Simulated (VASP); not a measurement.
Computed with LDA (Ceperley-Alder, Perdew-Zunger), VASP's LDA PAW potentials (set 64) (plane waves; VASP 6.6.1).

The input files of a VASP run:

KPOINTS:
```
k-points along high-symmetry lines
10
Line-mode
Reciprocal
  0.000000   0.000000   0.000000 ! GAMMA
  0.000000   0.000000   0.500000 ! X

  0.000000   0.000000   0.500000 ! X
  0.250000   0.250000   0.250000 ! P

  0.250000   0.250000   0.250000 ! P
  0.000000   0.500000   0.000000 ! N

  0.000000   0.500000   0.000000 ! N
  0.000000   0.000000   0.000000 ! GAMMA

  0.000000   0.000000   0.000000 ! GAMMA
  0.500000   0.500000  -0.500000 ! M

  0.500000   0.500000  -0.500000 ! M
  0.301769   0.698231  -0.301769 ! S

 -0.301769   0.301769   0.301769 ! S_0
  0.000000   0.000000   0.000000 ! GAMMA

  0.000000   0.000000   0.500000 ! X
 -0.103537   0.103537   0.500000 ! R

  0.500000   0.500000  -0.103537 ! G
  0.500000   0.500000  -0.500000 ! M
```

**INCAR**
```
SYSTEM = ScAl3
PREC = Accurate; ENCUT = 400; LREAL = .FALSE.
LASPH = .TRUE.; ICHARG = 11
EDIFF = 1E-7; NELM = 100; ALGO = Normal
LMAXMIX = 4
ISMEAR = 0; SIGMA = 0.05
LWAVE = .FALSE.; LCHARG = .FALSE.; LORBIT = 11
```

POSCAR:
```
ScAl3
1
   -1.9752697105     1.9752697105     4.3432277776
    1.9752697105    -1.9752697105     4.3432277776
    1.9752697105     1.9752697105    -4.3432277776
Sc Al
1 3
Direct
  0.0000000000   0.0000000000   0.0000000000
  0.7500000000   0.2500000000   0.5000000000
  0.2500000000   0.7500000000   0.5000000000
  0.5000000000   0.5000000000   0.0000000000
```

POTCAR, in this order: Sc_sv Al (LDA.64 set). Program: vasp_std. Read from the step before: CHGCAR.

What VASP printed:

**OSZICAR**
```
       N       E                     dE             d eps       ncg     rms          rms(c)
DAV:   1     0.980257583968E+02    0.98026E+02   -0.74611E+03  2608   0.108E+03
DAV:   2    -0.138095250637E+02   -0.11184E+03   -0.11004E+03  2602   0.339E+02
DAV:   3    -0.207079194005E+02   -0.68984E+01   -0.65533E+01  4034   0.667E+01
DAV:   4    -0.208269841557E+02   -0.11906E+00   -0.11876E+00  3526   0.918E+00
DAV:   5    -0.208296872219E+02   -0.27031E-02   -0.27020E-02  3614   0.128E+00
DAV:   6    -0.208297284883E+02   -0.41266E-04   -0.41264E-04  3674   0.239E-01
DAV:   7    -0.208297293711E+02   -0.88274E-06   -0.88333E-06  3626   0.243E-02
DAV:   8    -0.208297293794E+02   -0.83799E-08   -0.82590E-08  2440   0.348E-03
   1 F= -.20829729E+02 E0= -.20829297E+02  d E =-.863835E-03
```

OUTCAR:
```
 val. band max:        6.5666885561   @ k =   0.3018   0.6982  -0.3018

 cond. band min:       6.6254974637   @ k =   0.5000   0.5000  -0.4119



 k-point     1 :       0.0000    0.0000    0.0000
  band No.  band energies     occupation
      1     -41.3432      2.00000
      2     -20.4098      2.00000
      3     -20.3854      2.00000
      4     -20.3854      2.00000
      5      -2.8869      2.00000
      6       4.1480      2.00000
      7       4.4727      2.00000
      8       5.6886      2.00000
      9       5.6886      2.00000
     10       5.7730      2.00000
     11       8.4203      0.00000
     12       8.4703      0.00000
     13       8.4703      0.00000
     14       8.4978      0.00000

 k-point     2 :       0.0000    0.0000    0.0556
  band No.  band energies     occupation
      1     -41.3431      2.00000
      2     -20.4096      2.00000
      3     -20.3868      2.00000
      4     -20.3865      2.00000
      5      -2.8254      2.00000
      6       4.1996      2.00000
      7       4.4155      2.00000
      8       5.4290      2.00000
      9       5.6809      2.00000
     10       5.7009      2.00000
     11       7.7811      0.00000
     12       8.6068      0.00000
     13       8.7540      0.00000
     14       8.9837      0.00000

 k-point     3 :       0.0000    0.0000    0.1111
  band No.  band energies     occupation
      1     -41.3427      2.00000
      2     -20.4090      2.00000
      3     -20.3909      2.00000
      4     -20.3899      2.00000
      5      -2.6423      2.00000
      6       4.2648      2.00000
      7       4.3451      2.00000
      8       4.8780      2.00000
      9       5.4586      2.00000
     10       5.7308      2.00000
     11       6.9775      0.00000
     12       8.9443      0.00000
     13       9.2056      0.00000
     14       9.2788      0.00000

 k-point     4 :       0.0000    0.0000    0.1667
  band No.  band energies     occupation
      1     -41.3421      2.00000
...
```

The density is held fixed in this step, so its total energy and stress have no physical meaning. The crystal is a metal: band 11 is empty at Γ but filled at X. The "val. band max" and "cond. band min" lines only give the highest filled and lowest empty levels among the sampled k-points, not the edges of a gap.

The structure comes from a computed database's ScAl3 entry (I4/mmm); this is a hypothetical tetragonal form (D0₂₂ type), as the known ScAl3 is cubic (L1₂ type). It was relaxed first, which changed the volume by -5 %.
